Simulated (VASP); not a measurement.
A convergence study with VASP on Cr (space group no. 229 when undisturbed): one setting is varied, all else stays as given below, so the limit is that of these other settings. One atom is moved off its site, so that forces are finite.

```
Cr
1.0
    2.87136     0.00000     0.00000
    0.00000     2.87136     0.00000
    0.00000     0.00000     2.87136
Cr
2
Direct
  0.00000   0.00000   0.01741
  0.50000   0.50000   0.50000
```
Starting moments (μB, in the order of the record's atoms Cr Cr): 1.5 -1.5.

Method: PBE GGA, VASP's PBE PAW potentials (set 64) (plane waves; VASP 6.6.1). The tightest run used: 720 eV cut-off, 11×11×11 Γ-centred mesh, Fermi-Dirac smearing of 0.10 eV, potentials Cr_pv.

Q: The settings run are ENCUT = 120; ENCUT = 135; ENCUT = 150; ENCUT = 165; ENCUT = 180; ENCUT = 210; ENCUT = 240; ENCUT = 270; ENCUT = 330; ENCUT = 360; ENCUT = 405; ENCUT = 450; ENCUT = 525; ENCUT = 600; ENCUT = 720. From which on does the energy per atom stay within 0.01 eV/atom of the tightest run?

A: From ENCUT = 330 on: it is off by 0.0061 there and by no more than 0.01 in any finer run, while ENCUT = 270 is off by 0.0183.
| setting | E (eV/atom) | pressure (GPa) | largest force (eV/Å) | plane waves | difference judged (eV/atom) |
|---|---|---|---|---|---|
| ENCUT = 120 | 37.6174 | -3143.10 | 3.783 | 81 | 47.1449 |
| ENCUT = 135 | 11.8596 | -1934.49 | 2.242 | 90 | 21.3870 |
| ENCUT = 150 | 0.8435 | -1181.71 | 1.338 | 103 | 10.3710 |
| ENCUT = 165 | -4.3708 | -727.12 | 0.515 | 124 | 5.1567 |
| ENCUT = 180 | -7.0081 | -443.66 | 0.044 | 139 | 2.5193 |
| ENCUT = 210 | -8.9175 | -155.89 | 0.150 | 174 | 0.6100 |
| ENCUT = 240 | -9.3956 | -47.60 | 0.261 | 207 | 0.1318 |
| ENCUT = 270 | -9.5091 | -11.64 | 0.286 | 251 | 0.0183 |
| ENCUT = 330 | -9.5335 | -1.59 | 0.287 | 341 | 0.0061 |
| ENCUT = 360 | -9.5286 | -2.41 | 0.286 | 380 | 0.0011 |
| ENCUT = 405 | -9.5255 | -2.85 | 0.286 | 461 | 0.0020 |
| ENCUT = 450 | -9.5260 | -2.20 | 0.288 | 526 | 0.0015 |
| ENCUT = 525 | -9.5272 | -1.30 | 0.288 | 661 | 0.0002 |
| ENCUT = 600 | -9.5270 | -1.34 | 0.288 | 812 | 0.0004 |
| ENCUT = 720 | -9.5275 | -1.35 | 0.289 | 1052 | 0.0000 |

VASP warned of too few bands at ENCUT = 120.

Left out are rungs that failed or repeat a setting and relaxations that didn't move; long series are thinned to 24 rows.

The structure is a typed Cr crystal (space group no. 229). The cell was not relaxed at this level, it is distorted from the ideal structure.
